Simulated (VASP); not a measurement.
# LaBi (P4/mmm) in VASP: a series of runs

The runs below take LaBi through single point, with r2SCAN.

Everything below comes from runs of VASP 6.6.1. Logs are shortened: lines on timing, memory, paths and dates and some standing lists are left out, and cuts for length are marked.

## (1) The cell of the first run

The structure is tetragonal, space group P4/mmm (No. 123). Conventional cell: a = 4.322 Å, b = 4.322 Å, c = 3.575 Å, α = 90.00°, β = 90.00°, γ = 90.00°. La (site symmetry 4/mmm) has 8 Bi at 3.54 Å and 6 La at 3.57 to 4.32 Å within 4.7 Å. Bi (site symmetry 4/mmm) has 8 La at 3.54 Å and 6 Bi at 3.57 to 4.32 Å within 4.7 Å.

## (2) Single point, r2SCAN (33.39 Å³/atom)

Input file POSCAR:

```
LaBi
1.0
    4.3221812007      0.0000000000      0.0000000000
    0.0000000000      4.3221812007      0.0000000000
    0.0000000000      0.0000000000      3.5748908976
La Bi
1 1
Direct
    0.0000000000      0.0000000000      0.0000000000
    0.5000000000      0.5000000000      0.5000000000
```

Input file INCAR.step1:

```
  PREC = Accurate
  ENCUT = 520
  ISMEAR = 0
  SIGMA = 0.1
  LREAL = False
  LASPH = True
  NELM = 60
  NBANDS = 20
  GGA = PE
  ALGO = Normal
  EDIFF = 1E-4
  LWAVE = True
  LCHARG = False
```

Input file INCAR.step2:

```
  PREC = Accurate
  ENCUT = 520
  EDIFF = 1E-7
  ISMEAR = 0
  SIGMA = 0.1
  LREAL = False
  LASPH = True
  NELM = 60
  ALGO = Normal
  ISIF = 2
  LWAVE = False
  LCHARG = True
  METAGGA = R2SCAN
  LMIXTAU = True
  LELF = True
  LVHAR = True
  NBANDS = 20
  ISTART = 1
```

Input file KPOINTS:

```
Automatic mesh
0
Gamma
  10 10 12
```

Potentials or basis: VASP PAW PBE potentials, release 64 (La, Bi_d).

Run with:

```console
cat potpaw_PBE.64/La/POTCAR potpaw_PBE.64/Bi_d/POTCAR > POTCAR
cp INCAR.step1 INCAR
mpirun -np 1 vasp_std > vasp.out
cp INCAR.step2 INCAR
mpirun -np 1 vasp_std > vasp.out
```

OUTCAR:

```text
PREC = Accurate
   ENCUT = 520
   EDIFF = 1E-7
   ISMEAR = 0
   LREAL = False
   LASPH = True
   NELM = 60
   ISIF = 2
   METAGGA = R2SCAN
   ISTART = 1

 ion  position               nearest neighbor table
   1  0.000  0.000  0.000-   2 3.54   2 3.54   2 3.54   2 3.54   2 3.54   2 3.54   2 3.54   2 3.54

   2  0.500  0.500  0.500-   1 3.54   1 3.54   1 3.54   1 3.54   1 3.54   1 3.54   1 3.54   1 3.54

  LATTYP: Found a simple tetragonal cell.
 ALAT       =     4.3221812007
 C/A-ratio  =     0.8271034303

  Lattice vectors:

 A1 = (   4.3221812007,   0.0000000000,   0.0000000000)
 A2 = (   0.0000000000,   4.3221812007,   0.0000000000)
 A3 = (   0.0000000000,   0.0000000000,   3.5748908976)

Analysis of symmetry for initial positions (statically):
=====================================================================
 Subroutine PRICEL returns:
 Original cell was already a primitive cell.

 Routine SETGRP: Setting up the symmetry group for a
 simple tetragonal supercell.

 Subroutine GETGRP returns: Found 16 space group operations
 (whereof 16 operations were pure point group operations)
 out of a pool of 16 trial point group operations.

The static configuration has the point symmetry D_4h.

Analysis of symmetry for dynamics (positions and initial velocities):
=====================================================================
 Subroutine PRICEL returns:
 Original cell was already a primitive cell.

 Routine SETGRP: Setting up the symmetry group for a
 simple tetragonal supercell.

 Subroutine GETGRP returns: Found 16 space group operations
 (whereof 16 operations were pure point group operations)
 out of a pool of 16 trial point group operations.

The dynamic configuration has the point symmetry D_4h.

 Subroutine INISYM returns: Found 16 space group operations
 (whereof 16 operations are pure point group operations),
 and found     1 'primitive' translations

----------------------------------------------------------------------------------------

                                     Primitive cell

  volume of cell :      66.7834

  direct lattice vectors                    reciprocal lattice vectors
     4.322181201  0.000000000  0.000000000     0.231364664  0.000000000  0.000000000
     0.000000000  4.322181201  0.000000000     0.000000000  0.231364664  0.000000000
     0.000000000  0.000000000  3.574890898     0.000000000  0.000000000  0.279728817

  length of vectors
     4.322181201  4.322181201  3.574890898     0.231364664  0.231364664  0.279728817

  position of ions in fractional coordinates (direct lattice)
     0.000000000  0.000000000  0.000000000
     0.500000000  0.500000000  0.500000000

  ion indices of the primitive-cell ions
   primitive index   ion index
                 1           1
                 2           2

----------------------------------------------------------------------------------------

 KPOINTS: Automatic mesh

Automatic generation of k-mesh.
 Grid dimensions read from file:
 generate k-points for:   10   10   12

 Generating k-lattice:

  Cartesian coordinates                     Fractional coordinates (reciprocal lattice)
     0.023136466  0.000000000  0.000000000     0.100000000  0.000000000  0.000000000
     0.000000000  0.023136466  0.000000000     0.000000000  0.100000000  0.000000000
     0.000000000  0.000000000  0.023310735     0.000000000  0.000000000  0.083333333

  Length of vectors
     0.023136466  0.023136466  0.023310735

  Shift w.r.t. Gamma in fractional coordinates (k-lattice)
     0.000000000  0.000000000  0.000000000

 Subroutine IBZKPT returns following result:
 ===========================================

 Found    147 irreducible k-points:

 Following reciprocal coordinates:
            Coordinates               Weight
  0.000000  0.000000  0.000000      1.000000
  0.100000  0.000000  0.000000      4.000000
  0.200000  0.000000  0.000000      4.000000
  0.300000  0.000000  0.000000      4.000000
  0.400000  0.000000  0.000000      4.000000
  0.500000  0.000000  0.000000      2.000000
[... 16 lines left out ...]
  0.100000  0.000000  0.083333      8.000000
  0.200000  0.000000  0.083333      8.000000
 [... further k-points ...]
   k-points           NKPTS =    147   k-points in BZ     NKDIM =    147   number of bands    NBANDS=     20
   number of dos      NEDOS =    301   number of ions     NIONS =      2
   total plane-waves  NPLWV =  28672
   dimension x,y,z NGX =    32 NGY =   32 NGZ =   28
   dimension x,y,z NGXF=    64 NGYF=   64 NGZF=   56
   ions per type =               1   1
   NGX,Y,Z   is equivalent  to a cutoff of  12.31, 12.31, 13.02 a.u.
   NGXF,Y,Z  is equivalent  to a cutoff of  24.62, 24.62, 26.04 a.u.
 SYSTEM =  unknown system
   PREC   = accura    normal or accurate (medium, high low for compatibility)
   ISTART =      1    job   : 0-new  1-cont  2-samecut
   ICHARG =      0    charge: 1-file 2-atom 10-const
   ISPIN  =      1    spin polarized calculation?
   LNONCOLLINEAR =      F non collinear calculations
   LSORBIT =      F    spin-orbit coupling
   LASPH  =      T    aspherical Exc in radial PAW
   ENCUT  =  520.0 eV  38.22 Ry    6.18 a.u.   8.04  8.04  6.65*2*pi/ulx,y,z
   NELM   =     60;   NELMIN=  2; NELMDL=  0     # of ELM steps
   EDIFF  = 0.1E-06   stopping-criterion for ELM
   LREAL  =      F    real-space projection
   EDIFFG = 0.1E-05   stopping-criterion for IOM
   NSW    =      0    number of steps for IOM
   IBRION =     -1    ionic relax: 0-MD 1-quasi-New 2-CG
   NFREE  =      0    steps in history (QN), initial steepest desc. (CG)
   ISIF   =      2    stress and relaxation
   ISYM   =      2    0-nonsym 1-usesym 2-fastsym
   POTIM  = 0.5000    time-step for ionic-motion
   TEBEG  =    0.0;   TEEND  =   0.0 temperature during run
   PSTRESS=    0.0 pullay stress
   NELECT =      26.0000    total number of electrons
   NUPDOWN=      -1.0000    fix difference up-down
   EMIN   =  10.00;   EMAX   =-10.00  energy-range for DOS
   EFERMI =   0.00;   METHOD = LEGACY
   ISMEAR =     0;   SIGMA  =   0.10  broadening in eV -4-tet -1-fermi 0-gaus
   EFERMI_NEDOS =   21; number of points for ismear=-14 and -15
   IALGO  =     38    algorithm
   IMIX   =      4    mixing-type and parameters
     AMIX     =   0.40;   BMIX     =  1.00
     AMIX_MAG =   1.60;   BMIX_MAG =  1.00
  volume/ion in A,a.u.               =      33.39       225.34
  Fermi-wavevector in a.u.,A,eV,Ry     =   1.195390  2.258960 19.442151  1.428958
  Thomas-Fermi vector in A             =   2.331357
   LORBIT       =      0    0 simple, 1 ext, 2 COOP (PROOUT), +10 PAW based schemes
   METAGGA = R2SCAN    functional components
   LHFCALC =     F    Hartree Fock is set to
   AEXX    =    0.0000 exact exchange contribution
   IVDW    =     0    specifies the selected vdW correction
   LEPSILON=     F    determine dielectric tensor
   LRPA    =     F    only Hartree local field effects (RPA)
 non-spin polarized calculation
 Gauss-broadening in eV      SIGMA  =   0.10
  energy-cutoff  :      520.00
  volume of cell :       66.78
 maximum number of plane-waves:      1824
   NGX = 17   NGY = 17   NGZ = 13

 number of electron      26.0000005 magnetization

 Free energy of the ion-electron system (eV)
  ---------------------------------------------------
  ext. energy  EPLUGINS =         0.00000000
  ---------------------------------------------------
  free energy    TOTEN  =       -90.31796341 eV

  energy without entropy =      -90.31455659  energy(sigma->0) =      -90.31626000

 E-fermi :   8.1806     XC(G=0): -10.5862

 val. band max:        8.1636064361   @ k =   0.1000   0.0000   0.0000
 cond. band min:       8.2056751958   @ k =   0.5000   0.2000   0.1667
 fundamental gap:      0.0420687597
 Fermi energy:         8.1805576039

 k-point     1 :       0.0000    0.0000    0.0000
  band No.  band energies     occupation
      1     -26.2777      2.00000
      2     -14.7356      2.00000
      3     -14.6420      2.00000
      4     -14.6420      2.00000
      5     -14.6035      2.00000
      6     -14.5935      2.00000
[... 12 lines left out ...]
     19      10.2061      0.00000
     20      10.5536      0.00000

 k-point     2 :       0.1000    0.0000    0.0000
  band No.  band energies     occupation
      1     -26.2764      2.00000
      2     -14.7351      2.00000
      3     -14.6427      2.00000
      4     -14.6419      2.00000
      5     -14.6050      2.00000
      6     -14.5921      2.00000
[... 12 lines left out ...]
     19      10.2042      0.00000
     20      10.3345      0.00000

 k-point     3 :       0.2000    0.0000    0.0000
  band No.  band energies     occupation
      1     -26.2729      2.00000
      2     -14.7339      2.00000
      3     -14.6446      2.00000
      4     -14.6418      2.00000
      5     -14.6088      2.00000
      6     -14.5883      2.00000
[... 12 lines left out ...]
     19      10.1993      0.00000
     20      10.2402      0.00000

 k-point     4 :       0.3000    0.0000    0.0000
  band No.  band energies     occupation
      1     -26.2687      2.00000
      2     -14.7325      2.00000
      3     -14.6469      2.00000
      4     -14.6416      2.00000
      5     -14.6136      2.00000
      6     -14.5836      2.00000
[... 12 lines left out ...]
     19      10.1932      0.00000
     20      10.2121      0.00000

 k-point     5 :       0.4000    0.0000    0.0000
  band No.  band energies     occupation
      1     -26.2653      2.00000
      2     -14.7314      2.00000
      3     -14.6487      2.00000
      4     -14.6415      2.00000
      5     -14.6174      2.00000
      6     -14.5797      2.00000
[... 12 lines left out ...]
     19      10.1986      0.00000
     20      10.2050      0.00000
[... 353 lines left out ...]
      6     -14.5613      2.00000
[... 12 lines left out ...]
     19      10.2891      0.00000
     20      10.3978      0.00000

 k-point    22 :       0.0000    0.0000    0.0833
  band No.  band energies     occupation
      1     -26.2699      2.00000
      2     -14.7266      2.00000
      3     -14.6456      2.00000
      4     -14.6456      2.00000
      5     -14.6031      2.00000
      6     -14.5931      2.00000
[... 12 lines left out ...]
     19      10.1852      0.00000
     20      10.5176      0.00000

 k-point    23 :       0.1000    0.0000    0.0833
  band No.  band energies     occupation
      1     -26.2686      2.00000
      2     -14.7261      2.00000
      3     -14.6462      2.00000
      4     -14.6455      2.00000
      5     -14.6045      2.00000
      6     -14.5917      2.00000
[... 12 lines left out ...]
     19      10.1815      0.00000
     20      10.3528      0.00000

 k-point    24 :       0.2000    0.0000    0.0833
  band No.  band energies     occupation
      1     -26.2652      2.00000
      2     -14.7248      2.00000
      3     -14.6479      2.00000
      4     -14.6452      2.00000
      5     -14.6082      2.00000
      6     -14.5879      2.00000
[... 12 lines left out ...]
     19      10.1753      0.00000
     20      10.2636      0.00000

 [... further k-points ...]

------------------------ aborting loop because EDIFF is reached ----------------------------------------

  FORCE on cell =-STRESS in cart. coord.  units (eV):
  Direction    XX          YY          ZZ          XY          YZ          ZX
  --------------------------------------------------------------------------------------
  -------------------------------------------------------------------------------------
  Total       -0.6760998     -0.6760998     -0.6209244      0.0000000      0.0000000      0.0000000
  in kB      -16.2200684    -16.2200684    -14.8963751      0.0000000      0.0000000      0.0000000
  external PRESSURE =     -15.7788373 kB  Pullay stress =       0.0000000 kB

 VOLUME and BASIS-vectors are now :
 -----------------------------------------------------------------------------
  energy-cutoff  :      520.00
  volume of cell :       66.78
      direct lattice vectors                 reciprocal lattice vectors
     4.322181201  0.000000000  0.000000000     0.231364664  0.000000000  0.000000000
     0.000000000  4.322181201  0.000000000     0.000000000  0.231364664  0.000000000
     0.000000000  0.000000000  3.574890898     0.000000000  0.000000000  0.279728817

 POSITION                                       TOTAL-FORCE (eV/Angst)
 -----------------------------------------------------------------------------------
      0.00000      0.00000      0.00000         0.000000      0.000000      0.000000
      2.16109      2.16109      1.78745         0.000000      0.000000      0.000000
 -----------------------------------------------------------------------------------
    total drift:                                0.000000      0.000000     -0.000000

  FREE ENERGIE OF THE ION-ELECTRON SYSTEM (eV)
  ---------------------------------------------------
  free  energy   TOTEN  =       -90.3179634117 eV

  energy  without entropy=      -90.3145565876  energy(sigma->0) =      -90.31626000
```

Wall time 5.1 min (1 thread of Intel Xeon 6975P-C (Granite Rapids), shared host); peak memory 0.36 GiB.

Results:

```
Free energy            : -90.3180 eV
Pressure               : -1.6 GPa
Band gap on the k mesh : zero (bands 13 and 14 overlap by 0.80 eV)
```

Caveat: the PAW data sets were made with another functional, which shifts forces and pressure a little; spin-orbit coupling is left out, which moves the levels of the heavy elements.

## (3) Single point, r2SCAN (34.36 Å³/atom)

This run uses another cell than the first one, of 34.36 Å³/atom.

Input file POSCAR:

```
LaBi
1.0
    4.3605637302      0.0000000000      0.0000000000
    0.0000000000      4.3605637302      0.0000000000
    0.0000000000      0.0000000000      3.6145321869
La Bi
1 1
Direct
    0.0000000000      0.0000000000      0.0000000000
    0.5000000000      0.5000000000      0.5000000000
```

Input file INCAR.step1:

```
  PREC = Accurate
  ENCUT = 520
  ISMEAR = 0
  SIGMA = 0.1
  LREAL = F
  LASPH = T
  NELM = 60
  NBANDS = 20
  GGA = PE
  ALGO = Normal
  EDIFF = 1E-4
  LWAVE = T
  LCHARG = F
```

Input file INCAR.step2:

```
  PREC = Accurate
  ENCUT = 520
  EDIFF = 1E-6
  ISMEAR = 0
  SIGMA = 0.1
  LREAL = F
  LASPH = T
  NELM = 60
  ALGO = Normal
  ISIF = 2
  LWAVE = F
  LCHARG = F
  METAGGA = R2SCAN
  LMIXTAU = T
  NBANDS = 20
  ISTART = 1
```

KPOINTS is that of step 2.

Potentials or basis: VASP PAW PBE potentials, release 64 (La, Bi_d).

Run with:

```console
cat potpaw_PBE.64/La/POTCAR potpaw_PBE.64/Bi_d/POTCAR > POTCAR
cp INCAR.step1 INCAR
mpirun -np 1 vasp_std > vasp.out
cp INCAR.step2 INCAR
mpirun -np 1 vasp_std > vasp.out
```

Wall time 4.1 min (1 thread of Intel Xeon 6975P-C (Granite Rapids), shared host); peak memory 0.36 GiB.

The run converged. Its results:

- Free energy: -90.2915 eV
- Pressure: -2.9 GPa
- Band gap on the k mesh: zero (bands 13 and 14 overlap by 0.74 eV)

Stress tensor (GPa, compression positive):
```
-2.90  0.00  0.00
 0.00 -2.90  0.00
 0.00  0.00 -2.77
```

Levels at points of the mesh, in eV from the Fermi level:
| k point | band 11 | band 12 | band 13 | band 14 | band 15 | band 16 |
| --- | --- | --- | --- | --- | --- | --- |
| (0.00, 0.00, 0.00) | -0.74 | -0.65 | -0.65 | -0.54 | 1.45 | 1.68 |
| (0.50, 0.00, 0.00) | -4.25 | -1.83 | -0.35 | 1.12 | 1.48 | 1.64 |
| (0.50, 0.50, 0.00) | -2.53 | -2.53 | -0.64 | 1.47 | 1.62 | 1.62 |
| (0.00, 0.00, 0.50) | -4.43 | -1.25 | -1.25 | 0.60 | 1.47 | 1.67 |
| (0.50, 0.00, 0.50) | -3.11 | -1.83 | 0.20 | 0.21 | 0.97 | 1.22 |
| (0.50, 0.50, 0.50) | -3.96 | -3.41 | -3.41 | 1.69 | 1.78 | 1.78 |

Caveat: the PAW data sets were made with another functional, which shifts forces and pressure a little; spin-orbit coupling is left out, which moves the levels of the heavy elements.

[end of part 1 of 2]

The gap in the log of VASP goes by the Fermi energy; the results here count the filled bands.